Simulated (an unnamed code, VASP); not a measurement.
# AlGaN2: VASP beside the unnamed code, part 2 of 2

Wanted: the spread between two codes on one cell, functional and k mesh. The cell is generated by rule, not measured, and may not be a known phase. The cell is taken from a series of runs on this material, whose earlier steps may have relaxed, scaled, displaced or heated it; both programs get it as it stands.

VASP 6.6.1 and the unnamed code.

So far: Set-up; VASP: relaxation of cell and atoms, LDA.

The structure was built from a prototype and need not be the compound's stable phase.

**3. The unnamed code: relaxation of cell and atoms, LDA**

Level of this step: the unnamed code beside VASP: Kohn-Sham DFT, plane waves, LDA (unnamed code).

The unnamed code runs on its PAW soft_1 files.

The same cell, functional (in two slightly different forms) and mesh now go to the unnamed code, which takes its cutoff from its data sets.

input.yaml reads:

```yaml
crystal:
  lattice:
    - [3.1131298675, 0.0, 0.0]
    - [0.0, 3.1131298675, 0.0]
    - [0.0, 0.0, 26.3469633828]
  atoms:
    - { symbol: Ga, position: [0.0, 0.0, -0.0057880668] }
    - { symbol: "N", position: [0.5, 0.0, 0.0371007879] }
    - { symbol: Ga, position: [0.5, 0.5, 0.0798990716] }
    - { symbol: "N", position: [0.0, 0.5, 0.1227084957] }
    - { symbol: Ga, position: [0.0, 0.0, 0.1655211818] }
    - { symbol: "N", position: [0.5, 0.0, 0.2083333333] }
    - { symbol: Ga, position: [0.5, 0.5, 0.2511454849] }
    - { symbol: "N", position: [0.0, 0.5, 0.293958171] }
    - { symbol: Ga, position: [0.0, 0.0, 0.3367675951] }
    - { symbol: "N", position: [0.5, 0.0, 0.3795658788] }
    - { symbol: Ga, position: [0.5, 0.5, 0.4224547335] }
    - { symbol: "N", position: [0.0, 0.5, 0.4656439543] }
    - { symbol: Al, position: [0.0, 0.0, 0.5057053274] }
    - { symbol: "N", position: [0.5, 0.0, 0.5461615475] }
    - { symbol: Al, position: [0.5, 0.5, 0.5867049342] }
    - { symbol: "N", position: [0.0, 0.5, 0.6272485888] }
    - { symbol: Al, position: [0.0, 0.0, 0.6677904716] }
    - { symbol: "N", position: [0.5, 0.0, 0.7083333333] }
    - { symbol: Al, position: [0.5, 0.5, 0.748876195] }
    - { symbol: "N", position: [0.0, 0.5, 0.7894180779] }
    - { symbol: Al, position: [0.0, 0.0, 0.8299617325] }
    - { symbol: "N", position: [0.5, 0.0, 0.8705051192] }
    - { symbol: Al, position: [0.5, 0.5, 0.9109613393] }
    - { symbol: "N", position: [0.0, 0.5, 0.9510227124] }
kpoints:
  mp_grid: { grid: [8, 8, 1] }
hamiltonian:
  xc: lda
  pseudopotentials: { kind: paw, paw: { folder: soft_1 }, xc_functional: pbe }
scf:
  occupations: { method: fixed }
output:
  forces: true
  stress: true
  eigenvalues: true
relax:
  adjacent_minimum: "off"
  f_tol: 0.001
  max_steps: 60
  cell: { stress_tol: 0.01 }
```

Command:

```sh
$ dft run input.yaml --threads 8 --pin off --max-ram 20480MiB --backend cpu --events-out ev --progress --plain --runs-dir out
```

Numbers of over 12 decimals in the logs are rounded to 6 here.

Log:

```text
Engine: dft, aarch64-unknown-linux-gnu
Pseudopotentials: kind: paw
Pseudopotential: Ga, paw, valence charge 13, recommended cutoff 420 eV (normal), soft_1/Ga.paw
Pseudopotential: N, paw, valence charge 5, recommended cutoff 420 eV (normal), soft_1/N.paw
Pseudopotential: Al, paw, valence charge 3, recommended cutoff 420 eV (normal), soft_1/Al.paw
Functional definition: SPW92
  exchange = slater_x
  correlation = pw_c
Crystal: 24 atoms, lattice volume = 255.344 Å³
Basis set: ecut = 420 eV, 5017 PW (Γ)
Bands: 102, of which v1, the nominal top of the filled ones, is band 78 counted from 1 (77 counted from 0)
Symmetry: 8 space group operations
Space group: P-4m2 (ITA 115), of the structure as read, at distance tolerance 6.3e-5 Å
k-points: 15 of 64
Non-local potential: Ga, projectors of the file, l = 0: 2, l = 1: 2, l = 2: 3, l = 3: 1
Non-local potential: N, projectors of the file, l = 0: 2, l = 1: 2, l = 2: 1
Non-local potential: Al, projectors of the file, l = 0: 2, l = 1: 2, l = 2: 1
PAW form: soft (Blöchl's): semilocal exchange-correlation on the pseudo side does not see the compensation charge
PAW frozen core: Ga, regenerated for the run's functional, and the local potential with it (the file was generated under x = pbe(κ = 0.804, μ = 0.219515), c = pbe(β = 0.066725))
PAW frozen core: N, regenerated for the run's functional, and the local potential with it (the file was generated under x = pbe(κ = 0.804, μ = 0.219515), c = pbe(β = 0.066725))
PAW frozen core: Al, regenerated for the run's functional, and the local potential with it (the file was generated under x = pbe(κ = 0.804, μ = 0.219515), c = pbe(β = 0.066725))
PAW one-centre angular grid: Ga, 590 points (default); XC on 64 Gauss nodes
PAW one-centre angular grid: N, 110 points (default); XC on 64 Gauss nodes
PAW one-centre angular grid: Al, 110 points (default); XC on 64 Gauss nodes
Initial density: superposition of atomic densities (chi_scale 0.1, normalization cell, long waves of neutral atoms (reshape's long-wave potential 8.47 eV rms, cloud 1.93 Å wide))
Initial wavefunctions: pseudopotential atomic-orbital guess
Functional: x = slater, c = lda
SCF iter   1: F=—  HF=-29843.905539 eV  |F-HF|=—  |Δ(HF+E_count)|=         —  Δρ=1.23e-1  dr2=3.88e1  ethr=3.10e-3  ⟨swp⟩=4.4  Hψ=4874  notcnv=0  defer=296
preconditioner: auto → Resta (q_TF=auto, 2.513 Å⁻¹)  ε∞=4.1  [insulator: Δε(μ)=3.214 eV  Ē_g=16.508 eV  n_scr=72 (ndim 8)  ℏωp=29.0 eV  f_vac=0.000  ε∞_Penn≈4.1]
SCF iter   2: F=—  HF=-29832.581079 eV  |F-HF|=—  |Δ(HF+E_count)|=    1.13e1  Δρ=4.63e-2  dr2=3.19e0  ethr=3.10e-3  ⟨swp⟩=2.7  Hψ=3043  notcnv=0  defer=319
SCF iter   3: F=—  HF=-29831.569280 eV  |F-HF|=—  |Δ(HF+E_count)|=    1.01e0  Δρ=2.01e-2  dr2=7.06e-1  ethr=2.04e-3  ⟨swp⟩=1.8  Hψ=1674  notcnv=0  defer=316
SCF iter   4: F=—  HF=-29831.325666 eV  |F-HF|=—  |Δ(HF+E_count)|=   2.44e-1  Δρ=2.49e-3  dr2=1.19e-2  ethr=4.53e-4  ⟨swp⟩=2.9  Hψ=2539  notcnv=0  defer=329
SCF iter   5: F=—  HF=-29831.330492 eV  |F-HF|=—  |Δ(HF+E_count)|=   4.83e-3  Δρ=1.98e-3  dr2=5.69e-3  ethr=7.63e-6  ⟨swp⟩=2.5  Hψ=2470  notcnv=0  defer=330
SCF iter   6: F=—  HF=-29831.328196 eV  |F-HF|=—  |Δ(HF+E_count)|=   2.30e-3  Δρ=2.82e-4  dr2=2.00e-4  ethr=3.65e-6  ⟨swp⟩=2.0  Hψ=2455  notcnv=0  defer=330
SCF iter   7: F=—  HF=-29831.328057 eV  |F-HF|=—  |Δ(HF+E_count)|=   1.39e-4  Δρ=9.12e-5  dr2=1.49e-5  ethr=1.28e-7  ⟨swp⟩=2.0  Hψ=2428  notcnv=0  defer=315
SCF iter   8: F=—  HF=-29831.328107 eV  |F-HF|=—  |Δ(HF+E_count)|=   4.97e-5  Δρ=5.26e-5  dr2=5.37e-6  ethr=9.57e-9  ⟨swp⟩=2.0  Hψ=2700  notcnv=0  defer=272
SCF iter   9: F=—  HF=-29831.328108 eV  |F-HF|=—  |Δ(HF+E_count)|=   7.35e-7  Δρ=1.62e-5  dr2=5.71e-7  ethr=3.44e-9  ⟨swp⟩=2.0  Hψ=2429  notcnv=0  defer=272
SCF iter  10: F=—  HF=-29831.328108 eV  |F-HF|=—  |Δ(HF+E_count)|=   1.49e-8  Δρ=1.01e-5  dr2=2.44e-7  ethr=6.41e-11  ⟨swp⟩=16.3  Hψ=8871  notcnv=0
SCF iter  11: F=-29831.328108 eV  HF=-29831.328108 eV  |F-HF|=2.56e-9  |Δ(HF+E_count)|=   5.73e-8  Δρ=1.42e-6  dr2=3.54e-9  ethr=6.41e-11  ⟨swp⟩=2.1  Hψ=5065  notcnv=0
SCF 1 converged in 11 iterations: F = -29831.328108 eV  dr2 = 3.54e-9
  greatest PAW one-centre occupation: 0.996 electrons in one spin orbital (limit 2), on the Ga atom at site 0 (counted from 0), in its partial waves of l = 2
relax step   1: F+E_penalty+E_count = -29831.32810756 eV  Δ(F+E_penalty+E_count) = +0.000e0 eV  max|allowed force component| = 2.953e-4 eV/Å  Δτ_max = 0.0000 Å  P = -0.002 GPa  Ω = 255.344 Å³  (11 SCF iters, dr2 threshold 1.00e-7 eV, accepted)
Initial density: handed on by an earlier stage of this run
Initial wavefunctions: pseudopotential atomic-orbital guess (no wavefunctions were taken with the density)
iter 1 solved again at ethr=2.41e-8 eV; its pass at ethr=3.10e-3 eV (dr2=3.77e-5 eV) is discarded
[...]
basis re-selected at this cell: Δ(F+E_penalty+E_count) = -2.012e-9 eV, ΔP = +0.000 GPa vs the last step (what re-selecting the basis moved, of the pressure what is left beyond the Pulay correction that the steps carried, after the strain that the cell walked since its last selection, with what the two solves' SCF thresholds leave and, on support functions, any second-order correction that the steps lacked; it is no m [...]
SCF converged after 5 iterations
Free energy (F): -29831.328108 eV
Harris-Foulkes:  -29831.328108 eV  (|F-HF|=8.00e-11)
Internal energy: -29831.328108 eV  (E = F + TS)
E sigma→0 (E₀):  -29831.328108 eV
Fermi energy:    8.715694 eV
--- Per-component energies (eV) ---
  E_band       = 2.428048
  E_kinetic    = 2391.254199
  E_local      = -42195.271312  (includes V_loc(G=0)·N_el)
  E_nonlocal   = -30.377591
  E_hartree    = 22029.673035
  E_xc         = -1319.873598
  E_vxc        = -1429.701688  (∫ρ·V_xc dr)
  E_paw        = -15623.846278  (= ΣΔE_a)
  E_vpaw       = -2792.830292  (= ΣTr[D̂ρ^β])
  E_aug_tail   = 0.008696  (compensation charges beyond the density's cutoff)
  E_ewald      = 4905.439026
  E_core_change = 11.665716  (= ΣΔE_core)
  E_smearing   = -0.000000  (= −TS)
  E_closure    = -0.000000  (closes the sum)
  Σ components = -29831.328108   (vs F -29831.328108, Δ=0.00e0)
--- Forces (eV/Å), atoms counted from 1 ---
  atom   1  Ga    -0.00000000     0.00000000     0.00022289
  atom   2  N     -0.00000000     0.00000000     0.00012699
  atom   3  Ga    -0.00000000     0.00000000     0.00001867
  atom   4  N     -0.00000000     0.00000000     0.00000117
  atom   5  Ga     0.00000000     0.00000000    -0.00000944
  atom   6  N      0.00000000     0.00000000     0.00000000
  atom   7  Ga     0.00000000     0.00000000     0.00000944
  atom   8  N     -0.00000000     0.00000000    -0.00000117
  atom   9  Ga    -0.00000000     0.00000000    -0.00001867
  atom  10  N     -0.00000000     0.00000000    -0.00012699
  atom  11  Ga    -0.00000000     0.00000000    -0.00022289
  atom  12  N      0.00000000     0.00000000     0.00022761
  atom  13  Al     0.00000000     0.00000000     0.00028466
  atom  14  N     -0.00000000     0.00000000    -0.00018328
  atom  15  Al    -0.00000000     0.00000000     0.00011097
  atom  16  N     -0.00000000     0.00000000     0.00001255
  atom  17  Al     0.00000000     0.00000000     0.00002686
  atom  18  N      0.00000000     0.00000000     0.00000000
  atom  19  Al     0.00000000     0.00000000    -0.00002686
  atom  20  N     -0.00000000     0.00000000    -0.00001255
  atom  21  Al     0.00000000     0.00000000    -0.00011097
  atom  22  N     -0.00000000     0.00000000     0.00018328
  atom  23  Al    -0.00000000     0.00000000    -0.00028466
  atom  24  N      0.00000000     0.00000000    -0.00022761
  max |Σ_I F_I| component: 6.28e-25 eV/Å
--- Stress (GPa, compression-positive) ---
       -0.001731       0.000000       0.000000
        0.000000      -0.001731       0.000000
        0.000000       0.000000      -0.001615
  P = ⅓ Tr σ = -0.0017 GPa (-0.017 kbar)
--- Band table (eV; the first three rows and the last of 15) ---
  k-point 0: bands = [... 74 lower, 8.3679, 8.4954, 8.7157, 8.7157, 11.1849, 11.4043, 11.9619, 12.0844, ... 20 higher]
  k-point 1: bands = [... 74 lower, 8.3590, 8.3702, 8.4529, 8.6816, 11.8931, 11.9882, 12.4528, 12.5787, ... 20 higher]
  k-point 2: bands = [... 74 lower, 8.0192, 8.0376, 8.3020, 8.5524, 13.0005, 13.1114, 13.2074, 13.5817, ... 20 higher]
  k-point 14: bands = [... 74 lower, 6.1433, 6.1543, 6.1543, 6.1850, 11.4928, 11.5469, 12.1955, 12.2663, ... 20 higher]
--- Relaxed structure (1 steps of the walk, 1 accepted, 1 SCFs on fresh bases) ---
  F+E_penalty+E_count = -29831.32810756 eV   max|allowed force component| = 2.847e-4 eV/Å   (the final SCF, on the basis selected at the relaxed cell)
  cell:  # Å, volume = 255.3436 Å³
    - [3.1131298675, 0.0, 0.0]
    - [0.0, 3.1131298675, 0.0]
    - [0.0, 0.0, 26.3469633828]
  atoms:
    - { symbol: Ga, position: [0.0, 0.0, -0.00578807] }
    - { symbol: N, position: [0.5, 0.0, 0.037101] }
    - { symbol: Ga, position: [0.5, 0.5, 0.079899] }
    - { symbol: N, position: [0.0, 0.5, 0.122708] }
    - { symbol: Ga, position: [0.0, 0.0, 0.165521] }
    - { symbol: N, position: [0.5, 0.0, 0.208333] }
    - { symbol: Ga, position: [0.5, 0.5, 0.251145] }
    - { symbol: N, position: [0.0, 0.5, 0.293958] }
    - { symbol: Ga, position: [0.0, 0.0, 0.336768] }
    - { symbol: N, position: [0.5, 0.0, 0.379566] }
    - { symbol: Ga, position: [0.5, 0.5, 0.422455] }
    - { symbol: N, position: [0.0, 0.5, 0.465644] }
    - { symbol: Al, position: [0.0, 0.0, 0.505705] }
    - { symbol: N, position: [0.5, 0.0, 0.546162] }
    - { symbol: Al, position: [0.5, 0.5, 0.586705] }
    - { symbol: N, position: [0.0, 0.5, 0.627249] }
    - { symbol: Al, position: [0.0, 0.0, 0.667790] }
    - { symbol: N, position: [0.5, 0.0, 0.708333] }
    - { symbol: Al, position: [0.5, 0.5, 0.748876] }
    - { symbol: N, position: [0.0, 0.5, 0.789418] }
    - { symbol: Al, position: [0.0, 0.0, 0.829962] }
    - { symbol: N, position: [0.5, 0.0, 0.870505] }
    - { symbol: Al, position: [0.5, 0.5, 0.910961] }
    - { symbol: N, position: [0.0, 0.5, 0.951023] }
```

Elapsed: 17 s, on 8 threads of Arm Neoverse V1, shared host; peak memory 1.3 GiB.

**4. Comparison**

Known differences besides the potentials themselves: the two LDA forms differ slightly; fixed occupations in the unnamed code, narrow Gaussian smearing in VASP; the cutoff is 420 eV in the unnamed code and 600 eV in VASP; VASP's log shows a relativistic correction to its local exchange, the unnamed code's none; the unnamed code adds a Pulay correction to the stress that steers its cell, VASP none. Total energies have different zeros and are not compared.

Compared:

| quantity | unnamed code | VASP | difference |
| --- | --- | --- | --- |
| volume (Å³) | 255.34 | 256.33 | -0.38 % |
| edge a after relaxation, in the typed setting (Å) | 3.113 | 3.117 | -0.13 % |
| edge c after relaxation, in the typed setting (Å) | 26.347 | 26.380 | -0.13 % |

**5. Results**

```json
{"difference in volume (relaxation of cell and atoms, LDA)": "-0.38 %"}
```

In words: The difference in volume is -0.38 % (relaxation of cell and atoms, LDA), within the 1.2 % picked in this series as the mark of a large difference, as far as the stopping tolerances let one tell. VASP runs on this material, other cells and data sets included, that failed, so that no pair exists: relaxation of cell and atoms, LDA (timeout). Such differences can come from data sets, numerical settings and the points named under the comparisons, not from the functional's error against experiment.

[Lines on the potential files, build, host, timing and source positions are cut from VASP's logs without a mark.]

[Logs are printed without paths, hosts, clocks, repeated set-up lines and the standing remarks that a program may print on its own settings, such as how far it seeks lower states.]

[Hosts, paths, dates, database ids (printed as entryN), source tags and the programs' standing remarks are cut or masked in the printed files.]

[VASP runs that did not converge can be left out without a line of their own.]
